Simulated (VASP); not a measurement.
Method: PBE GGA, VASP's PBE PAW potentials (set 64) (plane waves; VASP).

VASP input:

File KPOINTS:
```
kpoints
0
gamma
  1 1 1
0 0 0
```

**POSCAR**
```
Mg2Ge
1.0
  0.0000000000   3.1950000000   3.1950000000
  3.1950000000   0.0000000000   3.1950000000
  3.1950000000   3.1950000000   0.0000000000
Mg Ge
2 1
Cartesian
  1.5975000000   1.5975000000   1.5975000000
  4.7925000000   4.7925000000   4.7925000000
  0.0000000000   0.0000000000   0.0000000000
```

### INCAR
```
SYSTEM=Mg2Ge
PREC=Accurate; ENCUT=300; LREAL=.FALSE.
LASPH=.TRUE.
EDIFF=1E-6; NELM=100; ALGO=Normal
LMAXMIX=4
ISMEAR=-1; SIGMA=0.02
GGA=PE
ISIF=2
LWAVE=.FALSE.; LCHARG=.FALSE.
```

POTCAR, in this order: Mg Ge_d (PBE.64 set). Program: vasp_std.

Output

### OUTCAR
```
 ion  position               nearest neighbor table
   1  0.250  0.250  0.250-   3 2.77   3 2.77   3 2.77   3 2.77   2 3.19   2 3.19   2 3.19   2 3.19
                             2 3.19   2 3.19
   2  0.750  0.750  0.750-   3 2.77   3 2.77   3 2.77   3 2.77   1 3.19   1 3.19   1 3.19   1 3.19
                             1 3.19   1 3.19
   3  0.000  0.000  0.000-   2 2.77   2 2.77   2 2.77   1 2.77   2 2.77   1 2.77   1 2.77   1 2.77
  LATTYP: Found a face centered cubic cell.
 ALAT       =     6.3900000000
 Subroutine PRICEL returns:
 Original cell was already a primitive cell.
 Subroutine GETGRP returns: Found 48 space group operations
The static configuration has the point symmetry O_h .
The dynamic configuration has the point symmetry O_h .
 Subroutine INISYM returns: Found 48 space group operations
 Subroutine IBZKPT returns following result:
 Found      1 irreducible k-points:

 Following reciprocal coordinates:
            Coordinates               Weight
  0.000000  0.000000  0.000000      1.000000
   k-points           NKPTS =      1   k-points in BZ     NKDIM =      1   number of bands    NBANDS=     13
   number of dos      NEDOS =    301   number of ions     NIONS =      3
   total plane-waves  NPLWV =  21952
   dimension x,y,z NGX =    28 NGY =   28 NGZ =   28
   dimension x,y,z NGXF=    56 NGYF=   56 NGZF=   56
   ions per type =               2   1
   PREC   = accura    normal or accurate (medium, high low for compatibility)
   ISTART =      0    job   : 0-new  1-cont  2-samecut
   ICHARG =      2    charge: 1-file 2-atom 10-const
   ISPIN  =      1    spin polarized calculation?
   LNONCOLLINEAR =      F non collinear calculations
   LSORBIT =      F    spin-orbit coupling
   INIWAV =      1    electr: 0-lowe 1-rand  2-diag
   ENCUT  =  300.0 eV  22.05 Ry    4.70 a.u.   6.38  6.38  6.38*2*pi/ulx,y,z
   NELM   =    100;   NELMIN=  2; NELMDL= -5     # of ELM steps
   EDIFF  = 0.1E-05   stopping-criterion for ELM
   LREAL  =      F    real-space projection
   NLSPLINE    = F    spline interpolate recip. space projectors
   LMAXMIX     =    4 max onsite mixed and CHGCAR
   VOSKOWN=      0    Vosko Wilk Nusair interpolation
   EDIFFG = 0.1E-04   stopping-criterion for IOM
   NSW    =      0    number of steps for IOM
   NBLOCK =      1;   KBLOCK =      1    inner block; outer block
   IBRION =     -1    ionic relax: 0-MD 1-quasi-New 2-CG
   NFREE  =      0    steps in history (QN), initial steepest desc. (CG)
   ISIF   =      2    stress and relaxation
   ISYM   =      2    0-nonsym 1-usesym 2-fastsym
   TEIN   =    0.0    initial temperature
   TEBEG  =    0.0;   TEEND  =   0.0 temperature during run
   SMASS  =  -3.00    Nose mass-parameter (am)
   PSTRESS=    0.0 pullay stress
   NELECT =      18.0000    total number of electrons
   EFERMI =   0.00;   METHOD = LEGACY
   ISMEAR =    -1;   SIGMA  =   0.02  broadening in eV -4-tet -1-fermi 0-gaus
   IALGO  =     38    algorithm
   LDIAG  =      T    sub-space diagonalisation (order eigenvalues)
   IMIX   =      4    mixing-type and parameters
     AMIX     =   0.40;   BMIX     =  1.00
     AMIX_MAG =   1.60;   BMIX_MAG =  1.00
     AMIN     =   0.10
   GGA     = PE    functional components
   VOSKOWN =     0    Vosko Wilk Nusair interpolation
   LHFCALC =     F    Hartree Fock is set to
   LHFONE  =     F    Hartree Fock one center treatment
   AEXX    =    0.0000 exact exchange contribution
   IVDW    =     0    specifies the selected vdW correction
   LEPSILON=     F    determine dielectric tensor
   LRPA    =     F    only Hartree local field effects (RPA)
  energy-cutoff  :      300.00
  volume of cell :       65.23
      direct lattice vectors                 reciprocal lattice vectors
     0.000000000  3.195000000  3.195000000    -0.156494523  0.156494523  0.156494523
     3.195000000  0.000000000  3.195000000     0.156494523 -0.156494523  0.156494523
     3.195000000  3.195000000  0.000000000     0.156494523  0.156494523 -0.156494523
 k-point     1 :   0.0000 0.0000 0.0000  plane waves:     749
...
```

**OSZICAR**
```
       N       E                     dE             d eps       ncg     rms          rms(c)
DAV:   1     0.772472782481E+02    0.77247E+02   -0.70802E+03    26   0.156E+03
DAV:   2     0.129886373959E+02   -0.64259E+02   -0.63092E+02    26   0.291E+02
DAV:   3     0.241186316553E+01   -0.10577E+02   -0.10343E+02    36   0.822E+01
DAV:   4     0.216634236308E+01   -0.24552E+00   -0.24543E+00    26   0.150E+01
DAV:   5     0.216099972953E+01   -0.53426E-02   -0.53426E-02    31   0.230E+00    0.675E+00
DAV:   6     0.453183731639E+01    0.23708E+01   -0.31926E+00    26   0.125E+01    0.379E+00
DAV:   7     0.489509928695E+01    0.36326E+00   -0.17241E+00    26   0.890E+00    0.134E+00
DAV:   8     0.482129251961E+01   -0.73807E-01   -0.18516E-01    31   0.546E+00    0.476E-01
DAV:   9     0.480979189117E+01   -0.11501E-01   -0.16072E-02    26   0.115E+00    0.113E-01
DAV:  10     0.480970325620E+01   -0.88635E-04   -0.78343E-04    26   0.445E-01    0.346E-02
DAV:  11     0.480956581205E+01   -0.13744E-03   -0.14690E-04    26   0.107E-01    0.752E-03
DAV:  12     0.480956437361E+01   -0.14384E-05   -0.13337E-05    26   0.197E-02    0.652E-03
DAV:  13     0.480956450259E+01    0.12899E-06   -0.17751E-06    26   0.130E-02
   1 F= 0.48095645E+01 E0= 0.48095645E+01  d E =-.510600E-11
```

OUTCAR:
```
------------------------ aborting loop because EDIFF is reached ----------------------------------------
  FORCE on cell =-STRESS in cart. coord.  units (eV):
  Direction    XX          YY          ZZ          XY          YZ          ZX
  --------------------------------------------------------------------------------------
  Total        3.5385845      3.5385845      3.5385845     -0.0000000      0.0000000     -0.0000000
  in kB       86.9155679     86.9155679     86.9155679     -0.0000000      0.0000000     -0.0000000
  external PRESSURE =      86.9155679 kB  Pullay stress =       0.0000000 kB
  volume of cell :       65.23
      direct lattice vectors                 reciprocal lattice vectors
     0.000000000  3.195000000  3.195000000    -0.156494523  0.156494523  0.156494523
     3.195000000  0.000000000  3.195000000     0.156494523 -0.156494523  0.156494523
     3.195000000  3.195000000  0.000000000     0.156494523  0.156494523 -0.156494523
  FREE ENERGIE OF THE ION-ELECTRON SYSTEM (eV)
  ---------------------------------------------------
  free  energy   TOTEN  =         4.8095645026 eV

  energy  without entropy=        4.8095645026  energy(sigma->0) =        4.80956450
```
(Selected blocks of OUTCAR.)

At this cut-off the stress carries a Pulay error, which pulls relaxed volumes low.

The structure is a typed Mg2Ge crystal (Fm-3m). The cell was not relaxed at this level. The k-mesh is coarse (spacing up to 1.70 per Å, 2π included), so the numbers may not be converged in it. The run is one of a series of settings (KPOINTS 1×1×1 Γ-centred mesh against the base run), some of them coarse on purpose.
